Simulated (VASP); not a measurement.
Consider the following.

```
Mg2Si
1.0
    0.00000     3.16078     3.16078
    3.16078     0.00000     3.16078
    3.16078     3.16078     0.00000
Mg Si
2 1
Cartesian
  1.58039   1.58039   1.78039
  4.74117   4.74117   4.74117
  0.00000   0.00000   0.00000
```

Method: PBEsol GGA, VASP's PBE PAW potentials (set 64) (plane waves; VASP). Settings: 480 eV cut-off, 6×6×6 Γ-centred mesh, Gaussian smearing of 0.050 eV, potentials Mg Si.

Question: What does the run give for the energy per atom (σ→0), largest force, band gap (on the k-mesh) with the smallest direct gap where there is one?

Answer: 
```yaml
band gap (on the k-mesh): none (metal, semimetal or under 0.01 eV)
energy per atom (σ→0): -3.188 eV/atom
largest_force: 0.01697 Ha/bohr
```

Only differences to runs with the same potentials and settings are physical.

The compound is Mg2Si in the antifluorite structure. This cell was strained or had an atom moved on purpose.
